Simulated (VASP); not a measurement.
Calculation: PBEsol GGA, VASP's PBE PAW potentials (set 64) (plane waves; VASP).

VASP ran on this input.

### INCAR
```
! general
SYSTEM  =  Al
PREC    =  Accurate
ENCUT   =  400
LREAL   =  .FALSE.
LASPH   =  .TRUE.

! electronic loop
EDIFF   =  1E-6
NELM    =  100
ALGO    =  Normal

! smearing
ISMEAR  =  1
SIGMA   =  0.1

! functional
GGA     =  PS

! ions
IBRION  =  2
NSW     =  60
ISIF    =  4
EDIFFG  =  -0.01

! output
LWAVE   =  .FALSE.
LCHARG  =  .FALSE.
```

File POSCAR:
```
Al
1
    3.5568490000     0.0000000000     0.0000000000
   -1.7784240000     3.0803210000     0.0000000000
    0.0000000000     0.0000000000    17.2045140000
Al
2
Direct
  0.6666670000   0.3333330000   0.5350060000
  0.3333330000   0.6666670000   0.4649940000
```

File KPOINTS:
```
Automatic
0
gamma
11 11 1
0 0 0
```

POTCAR, in this order: Al (PBE.64 set). Program: vasp_std.

The run wrote:

OSZICAR:
```
...
DAV:  10    -0.738678913302E+01   -0.21300E-03   -0.64267E-05   280   0.326E-02    0.112E-01
DAV:  11    -0.738685587369E+01   -0.66741E-04   -0.75670E-06   336   0.122E-02    0.889E-02
DAV:  12    -0.738688796918E+01   -0.32095E-04   -0.33905E-06   322   0.607E-03    0.706E-02
DAV:  13    -0.738690115522E+01   -0.13186E-04   -0.54683E-07   315   0.275E-03    0.539E-02
DAV:  14    -0.738690397369E+01   -0.28185E-05   -0.16263E-07   259   0.168E-03    0.423E-02
DAV:  15    -0.738690492781E+01   -0.95412E-06   -0.64548E-08   266   0.123E-03
  18 F= -.73869049E+01 E0= -.73859573E+01  d E =-.282821E+00
       N       E                     dE             d eps       ncg     rms          rms(c)
DAV:   1    -0.740265562066E+01   -0.15752E-01   -0.54657E+00   238   0.121E+01    0.507E-01
DAV:   2    -0.739240440483E+01    0.10251E-01   -0.21342E-01   273   0.320E+00    0.224E-01
DAV:   3    -0.738943543617E+01    0.29690E-02   -0.22949E-02   308   0.750E-01    0.130E-01
DAV:   4    -0.738930192817E+01    0.13351E-03   -0.14102E-03   343   0.256E-01    0.441E-02
DAV:   5    -0.738919027392E+01    0.11165E-03   -0.51387E-04   322   0.890E-02    0.127E-02
DAV:   6    -0.738918747913E+01    0.27948E-05   -0.26431E-05   350   0.309E-02    0.920E-03
DAV:   7    -0.738919501497E+01   -0.75358E-05   -0.16338E-05   315   0.201E-02    0.635E-03
DAV:   8    -0.738920615531E+01   -0.11140E-04   -0.18070E-06   294   0.586E-03    0.383E-03
DAV:   9    -0.738925853851E+01   -0.52383E-04   -0.77357E-06   245   0.103E-02    0.113E-03
DAV:  10    -0.738926944974E+01   -0.10911E-04   -0.33688E-07   280   0.287E-03    0.840E-04
DAV:  11    -0.738928698276E+01   -0.17533E-04   -0.11737E-06   266   0.373E-03    0.341E-04
DAV:  12    -0.738928964408E+01   -0.26613E-05   -0.28258E-08   280   0.823E-04    0.155E-04
DAV:  13    -0.738929105764E+01   -0.14136E-05   -0.22085E-08   252   0.591E-04    0.928E-05
DAV:  14    -0.738929156461E+01   -0.50697E-06   -0.80785E-09   252   0.373E-04
  19 F= -.73892916E+01 E0= -.73898954E+01  d E =-.285207E+00
       N       E                     dE             d eps       ncg     rms          rms(c)
DAV:   1    -0.740579650390E+01   -0.16505E-01   -0.19939E+00   245   0.717E+00    0.377E-01
DAV:   2    -0.739918272694E+01    0.66138E-02   -0.78086E-02   266   0.179E+00    0.137E-01
DAV:   3    -0.739830512687E+01    0.87760E-03   -0.87574E-03   301   0.462E-01    0.753E-02
DAV:   4    -0.739837743400E+01   -0.72307E-04   -0.43143E-04   308   0.152E-01    0.548E-02
DAV:   5    -0.739845101847E+01   -0.73584E-04   -0.23964E-04   315   0.683E-02    0.244E-02
DAV:   6    -0.739847169912E+01   -0.20681E-04   -0.12544E-05   280   0.218E-02    0.560E-03
DAV:   7    -0.739856245631E+01   -0.90757E-04   -0.15786E-05   280   0.171E-02    0.384E-03
DAV:   8    -0.739858000818E+01   -0.17552E-04   -0.13588E-06   343   0.528E-03    0.277E-03
DAV:   9    -0.739862408126E+01   -0.44073E-04   -0.93024E-06   294   0.982E-03    0.265E-03
DAV:  10    -0.739862684884E+01   -0.27676E-05   -0.75631E-08   315   0.127E-03    0.740E-04
DAV:  11    -0.739863428259E+01   -0.74338E-05   -0.99869E-07   308   0.293E-03    0.115E-03
DAV:  12    -0.739863455651E+01   -0.27392E-06   -0.60288E-09   245   0.320E-04
  20 F= -.73986346E+01 E0= -.73990308E+01  d E =-.294550E+00
       N       E                     dE             d eps       ncg     rms          rms(c)
DAV:   1    -0.740028330418E+01   -0.16490E-02   -0.23028E-01   238   0.246E+00    0.113E-01
DAV:   2    -0.739969712924E+01    0.58617E-03   -0.91272E-03   280   0.632E-01    0.449E-02
DAV:   3    -0.739960702443E+01    0.90105E-04   -0.10010E-03   301   0.153E-01    0.225E-02
DAV:   4    -0.739961208580E+01   -0.50614E-05   -0.50543E-05   294   0.518E-02    0.128E-02
DAV:   5    -0.739961079491E+01    0.12909E-05   -0.28231E-05   329   0.214E-02    0.367E-03
DAV:   6    -0.739961267220E+01   -0.18773E-05   -0.10368E-06   245   0.682E-03    0.179E-03
DAV:   7    -0.739961723060E+01   -0.45584E-05   -0.57022E-07   252   0.393E-03    0.690E-04
DAV:   8    -0.739961983598E+01   -0.26054E-05   -0.12990E-07   252   0.166E-03    0.523E-04
DAV:   9    -0.739962433900E+01   -0.45030E-05   -0.48129E-07   245   0.226E-03    0.222E-04
DAV:  10    -0.739962515166E+01   -0.81265E-06   -0.17887E-08   259   0.589E-04
  21 F= -.73996252E+01 E0= -.74001443E+01  d E =-.295541E+00
       N       E                     dE             d eps       ncg     rms          rms(c)
DAV:   1    -0.739980230847E+01   -0.17797E-03   -0.27101E-02   224   0.842E-01    0.401E-02
DAV:   2    -0.739972360153E+01    0.78707E-04   -0.11466E-03   308   0.221E-01    0.150E-02
DAV:   3    -0.739971186602E+01    0.11736E-04   -0.10487E-04   301   0.485E-02    0.764E-03
DAV:   4    -0.739971402241E+01   -0.21564E-05   -0.61044E-06   315   0.171E-02    0.352E-03
DAV:   5    -0.739971484915E+01   -0.82674E-06   -0.22285E-06   322   0.626E-03
  22 F= -.73997148E+01 E0= -.74002155E+01  d E =-.295631E+00
       N       E                     dE             d eps       ncg     rms          rms(c)
DAV:   1    -0.743305372960E+01   -0.33340E-01   -0.10328E+00   266   0.450E+00    0.445E-01
DAV:   2    -0.741501756843E+01    0.18036E-01   -0.48418E-02   287   0.964E-01    0.247E-01
DAV:   3    -0.740740947735E+01    0.76081E-02   -0.21909E-02   322   0.545E-01    0.656E-02
DAV:   4    -0.740709119560E+01    0.31828E-03   -0.12931E-03   322   0.217E-01    0.285E-02
DAV:   5    -0.740726253726E+01   -0.17134E-03   -0.28418E-04   294   0.845E-02    0.173E-02
DAV:   6    -0.740762037630E+01   -0.35784E-03   -0.22937E-04   294   0.707E-02    0.943E-03
DAV:   7    -0.740772550216E+01   -0.10513E-03   -0.20926E-05   294   0.228E-02    0.620E-03
DAV:   8    -0.740789141858E+01   -0.16592E-03   -0.64215E-05   294   0.302E-02    0.266E-03
DAV:   9    -0.740792810413E+01   -0.36686E-04   -0.83114E-06   322   0.104E-02    0.127E-03
DAV:  10    -0.740793942952E+01   -0.11325E-04   -0.28619E-06   322   0.606E-03    0.685E-04
DAV:  11    -0.740794379067E+01   -0.43612E-05   -0.34823E-07   252   0.232E-03    0.298E-04
DAV:  12    -0.740794460361E+01   -0.81294E-06   -0.38934E-08   266   0.797E-04
  23 F= -.74079446E+01 E0= -.74083411E+01  d E =-.822975E-02
       N       E                     dE             d eps       ncg     rms          rms(c)
DAV:   1    -0.740885813882E+01   -0.91435E-03   -0.24001E-02   259   0.685E-01    0.657E-02
DAV:   2    -0.740846462345E+01    0.39352E-03   -0.98288E-04   280   0.153E-01    0.388E-02
DAV:   3    -0.740826153862E+01    0.20308E-03   -0.63651E-04   308   0.925E-02    0.998E-03
DAV:   4    -0.740824940281E+01    0.12136E-04   -0.32511E-05   308   0.360E-02    0.523E-03
DAV:   5    -0.740824043604E+01    0.89668E-05   -0.89456E-06   329   0.146E-02    0.301E-03
DAV:   6    -0.740824298018E+01   -0.25441E-05   -0.41699E-06   301   0.857E-03    0.136E-03
DAV:   7    -0.740824978369E+01   -0.68035E-05   -0.12440E-06   280   0.465E-03    0.984E-04
DAV:   8    -0.740826088988E+01   -0.11106E-04   -0.98327E-07   266   0.353E-03    0.360E-04
DAV:   9    -0.740826401649E+01   -0.31266E-05   -0.15965E-07   266   0.128E-03    0.260E-04
DAV:  10    -0.740826678613E+01   -0.27696E-05   -0.21128E-07   238   0.137E-03    0.982E-05
DAV:  11    -0.740826779155E+01   -0.10054E-05   -0.22993E-08   280   0.581E-04    0.607E-05
DAV:  12    -0.740826803684E+01   -0.24530E-06   -0.25812E-09   245   0.229E-04
  24 F= -.74082680E+01 E0= -.74087726E+01  d E =-.855319E-02
       N       E                     dE             d eps       ncg     rms          rms(c)
DAV:   1    -0.740827570358E+01   -0.79120E-05   -0.29730E-04   294   0.764E-02    0.722E-03
DAV:   2    -0.740827089126E+01    0.48123E-05   -0.13566E-05   308   0.178E-02    0.423E-03
DAV:   3    -0.740826829146E+01    0.25998E-05   -0.84039E-06   294   0.105E-02    0.111E-03
DAV:   4    -0.740826808113E+01    0.21033E-06   -0.50572E-07   259   0.438E-03
  25 F= -.74082681E+01 E0= -.74087783E+01  d E =-.855323E-02
```

OUTCAR:
```
------------------------ aborting loop because EDIFF is reached ----------------------------------------
  FORCE on cell =-STRESS in cart. coord.  units (eV):
  Direction    XX          YY          ZZ          XY          YZ          ZX
  --------------------------------------------------------------------------------------
  Total       -0.0547215     -0.0547215     -0.0507959      0.0000000     -0.0000000     -0.0000000
  in kB       -0.4651193     -0.4651194     -0.4317526      0.0000000     -0.0000000     -0.0000000
  external PRESSURE =      -0.4539971 kB  Pullay stress =       0.0000000 kB
  volume of cell :      188.50
      direct lattice vectors                 reciprocal lattice vectors
     2.724109967 -0.000000310 -0.000000000     0.367092400  0.211940848 -0.000000000
    -1.362054869  2.359148771  0.000000000     0.000000048  0.423881731  0.000000000
     0.000000000 -0.000000000 29.330797962     0.000000000 -0.000000000  0.034093856
 POSITION                                       TOTAL-FORCE (eV/Angst)
 -----------------------------------------------------------------------------------
      1.36206      0.78638     15.88553         0.000000     -0.000000      0.008325
     -0.00000      1.57277     13.44526        -0.000000      0.000000     -0.008325
 -----------------------------------------------------------------------------------
    total drift:                                0.000000     -0.000000      0.000000
  FREE ENERGIE OF THE ION-ELECTRON SYSTEM (eV)
  ---------------------------------------------------
  free  energy   TOTEN  =        -7.4082680811 eV

  energy  without entropy=       -7.4097987281  energy(sigma->0) =       -7.40877830

 reached required accuracy - stopping structural energy minimisation
```
(Selected blocks of OUTCAR.)

### CONTCAR
```
Al
   1.00000000000000
     2.7241099666835229   -0.0000003101335787   -0.0000000000000001
    -1.3620548689866101    2.3591487713462542    0.0000000000000000
     0.0000000000000005   -0.0000000000000003   29.3307979623950210
  Al
     2
Direct
     0.6666669999999968    0.3333330000000032    0.5415990779603694
     0.3333330000000032    0.6666669999999968    0.4584009220396307
```

The cell holds a wide vacuum, so values per volume refer to the whole cell.

The cell is a hypothetical two-layer Al sheet with vacuum, built from a generated structure. ISIF = 4 held the cell's volume, vacuum included, so as a shrank from 3.56 to 2.72 Å, c grew from 17.2 to 29.3 Å. The plane waves stayed those chosen for the starting cell, which leaves the effective cutoff along c far below 400 eV at the end. The final energy, stress and geometry are therefore provisional: restart from CONTCAR with c held fixed to get a consistent basis.
